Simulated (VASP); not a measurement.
A convergence study with VASP on Be (space group no. 194 when undisturbed): a few settings are varied, all else stays as given below, so the limit is that of these other settings. One atom is moved off its site, so that forces are finite.

```
Be
1.0
    1.13928    -1.97328     0.00000
    1.13928     1.97328     0.00000
    0.00000     0.00000     3.56210
Be
2
Direct
  0.33333   0.66667   0.26404
  0.66667   0.33333   0.75000
```

All values below come from PBE GGA, VASP's PBE PAW potentials (set 64) (plane waves; VASP). The last row used: 300 eV cut-off, 20×20×11 Γ-centred mesh, tetrahedra with Blöchl corrections, potentials Be.

| setting | E (eV/atom) | pressure (GPa) | largest force (eV/Å) | irreducible k-points |
|---|---|---|---|---|
| 7×7×4 mesh | ? | ? | ? | 28 |
| 8×8×5 mesh | -3.7523 | -1.01 | 0.404 | 40 |
| 10×10×6 mesh | -3.7476 | -0.90 | 0.393 | 72 |
| 13×13×7 mesh | -3.7576 | -1.04 | 0.406 | 126 |
| 16×16×9 mesh | -3.7601 | -1.03 | 0.402 | 234 |
| 20×20×11 mesh | ? | -1.01 | ? | 429 |

**Question.** What belongs in the gaps?

**Answer.** 
- 7×7×4 mesh, E (eV/atom): -3.7068
- 7×7×4 mesh, pressure (GPa): -0.49
- 7×7×4 mesh, largest force (eV/Å): 0.385
- 20×20×11 mesh, E (eV/atom): -3.7594
- 20×20×11 mesh, largest force (eV/Å): 0.398

Left out are rungs that failed or repeat a setting and relaxations that didn't move; long series are thinned to 24 rows.

The structure is a typed Be crystal (space group no. 194). The cell was not relaxed at this level, it is distorted from the ideal structure.
